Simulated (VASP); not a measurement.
All values below come from PW91 GGA, VASP's PBE PAW potentials (set 64) (plane waves; VASP 6.6.1).

VASP input:

KPOINTS:
```
Automatic mesh
0
Gamma
5 5 8
0 0 0
```

INCAR:
```
ALGO = Normal
EDIFF = 1E-7
ENCUT = 520
GGA = 91
ISIF = 2
ISMEAR = -5
ISPIN = 2
LASPH = .TRUE.
LCHARG = .TRUE.
LEFG = .TRUE.
LMAXMIX = 4
LORBIT = 11
LREAL = .FALSE.
LWAVE = .FALSE.
MAGMOM = 4.5 -4.5 -0.0 0.0 0.0 -0.0
NEDOS = 601
NELM = 100
PREC = Accurate
SYSTEM = MnF2
```

### POSCAR
```
MnF2
9.8501380
  0.5000000038   0.0000000000   0.0000000000
  0.0000000000   0.5000000038   0.0000000000
  0.0000000000   0.0000000000   0.3371693494
Mn F
2 4
Direct
  0.0000000000   0.0000000000   0.0000000000
  0.5000000000   0.5000000000   0.5000000000
  0.3035581213   0.3035581213   0.0000000000
  0.8035581213   0.1964418787   0.5000000000
  0.1964418787   0.8035581213   0.5000000000
  0.6964418787   0.6964418787   0.0000000000
```

POTCAR, in this order: Mn_pv F (PBE.64 set). Program: vasp_std.

Problem. Predict the energy per atom (σ→0).

Solution. 
```yaml
energy per atom (σ→0): -6.526 eV/atom
```

**OSZICAR**
```
...
DAV:  11    -0.391562933871E+02   -0.34338E-03   -0.67854E-04  4400   0.244E-01    0.634E-02
DAV:  12    -0.391565339422E+02   -0.24056E-03   -0.12032E-04  4192   0.825E-02    0.425E-02
DAV:  13    -0.391565823008E+02   -0.48359E-04   -0.42942E-05  4248   0.453E-02    0.160E-02
DAV:  14    -0.391565925308E+02   -0.10230E-04   -0.15459E-05  4336   0.289E-02    0.434E-03
DAV:  15    -0.391565929432E+02   -0.41236E-06   -0.69023E-07  3648   0.681E-03    0.234E-03
DAV:  16    -0.391565932737E+02   -0.33056E-06   -0.27223E-07  3488   0.336E-03    0.846E-04
DAV:  17    -0.391565932920E+02   -0.18241E-07   -0.91427E-09  2232   0.744E-04
   1 F= -.39156593E+02 E0= -.39156593E+02  d E =0.000000E+00  mag=     0.0000
```

The compound is MnF2 in the rutile structure. It was relaxed first.
